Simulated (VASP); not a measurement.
VASP runs on LaScO₃ (space group Pnma) share one base input (PBE GGA, plane waves, VASP's PBE PAW potentials (set 64)) and change the settings named in each case.

**POSCAR**
```
LaScO3
5.8905830
  1.0000000000   0.0000000000   0.0000000000
  0.0000000000   1.3960916941   0.0000000000
  0.0000000000   0.0000000000   0.9795865706
La Sc O
4 4 12
Cartesian
  0.9553800000   0.3490229235   0.0112260621
  0.0446200000   1.0470687706   0.9683605085
  0.5446200000   1.0470687706   0.5010193474
  0.4553800000   0.3490229235   0.4785672232
  0.5000000000   0.0000000000   0.0000000000
  0.0000000000   0.0000000000   0.4897932853
  0.0000000000   0.6980458471   0.4897932853
  0.5000000000   0.6980458471   0.0000000000
  0.5337700000   0.3490229235   0.8811185286
  0.4662300000   1.0470687706   0.0984680421
  0.9662300000   1.0470687706   0.3913252432
  0.0337700000   0.3490229235   0.5882613274
  0.2962800000   1.3213728667   0.6892567028
  0.7037200000   0.0747188275   0.2903298678
  0.2037200000   0.0747188275   0.1994634175
  0.7962800000   1.3213728667   0.7801231531
  0.7962800000   0.7727646745   0.7801231531
  0.2037200000   0.6233270196   0.1994634175
  0.7037200000   0.6233270196   0.2903298678
  0.2962800000   0.7727646745   0.6892567028
```

**INCAR**
```
! general
SYSTEM =LaScO3
PREC   =Accurate
ENCUT  =400   ! plane-wave cut-off (eV)
LREAL  =Auto
LASPH  =.TRUE.   ! aspherical one-centre terms

! electronic loop
EDIFF  =1E-6
NELM   =100   ! most electronic steps
ALGO   =Normal   ! blocked Davidson
LMAXMIX=6

! smearing
ISMEAR =0   ! Gaussian
SIGMA  =0.01

! functional
GGA    =PE   ! PBE

! ions
ISIF   =2   ! forces and stress, cell fixed

! output
LWAVE  =.FALSE.
LCHARG =.FALSE.
```

KPOINTS:
```
Automatic mesh
0
Gamma
4 3 4
0 0 0
```

POTCAR, in this order: La Sc_sv O (PBE.64 set). Program: vasp_std.

| change | E(σ→0) (eV/atom) | pressure (GPa) | −TS (eV) |
|---|---|---|---|
| base run | -8.7420 | -8.77 | 0.0000 |
| ENCUT = 280, ISMEAR = -1, SIGMA = 0.272, KPOINTS 8×8×8 Γ-centred mesh shifted by (0.5, 0.5, 0.5) | -8.8104 | -49.04 | -0.0155 |
| EDIFF = 1E-03, ENCUT = 320, GGA removed, ISMEAR = -1, SIGMA = 0.2, KPOINTS 6×6×6 Γ-centred mesh, POTCAR La Sc_sv O (LDA.64 set) | -9.5625 | ___ | ___ |
| ENCUT = 240, GGA removed, KPOINTS 1×1×1 Γ-centred mesh shifted by (0.5, 0.5, 0.5), POTCAR La Sc_sv O (LDA.64 set) | -9.8434 | -95.62 | 0.0000 |
| ENCUT = 200, KPOINTS 2×2×2 Γ-centred mesh | -8.9708 | -141.86 | 0.0000 |
| ENCUT = 240, SIGMA = 0.136, KPOINTS 3×3×3 Γ-centred mesh | -8.9377 | -85.57 | 0.0000 |

Some entries are withheld; supply them.

- EDIFF = 1E-03, ENCUT = 320, GGA removed, ISMEAR = -1, SIGMA = 0.2, KPOINTS 6×6×6 Γ-centred mesh, POTCAR La Sc_sv O (LDA.64 set), pressure (GPa): -36.11
- EDIFF = 1E-03, ENCUT = 320, GGA removed, ISMEAR = -1, SIGMA = 0.2, KPOINTS 6×6×6 Γ-centred mesh, POTCAR La Sc_sv O (LDA.64 set), −TS (eV): -0.0008

Energies of different potentials or functionals have different zeros.  At 400 eV the pressure can carry a Pulay error. At 200 to 320 eV this error is large: the strongly negative pressures there come in great part from the small basis, not from the crystal, and the energies aren't converged with the cutoff either.

Left out are runs that ran out of time, are held back, or changed the cell or the kind of run, fixed moments of cells without a moment, rows past the twelfth, gaps on odd meshes, pressures of charged cells and columns that move by less than the noise.

The structure comes from a computed database's LaScO3 entry; how it stands against other phases isn't given here. The cell was not relaxed at this level, its lattice was scaled by up to 2.5 %.
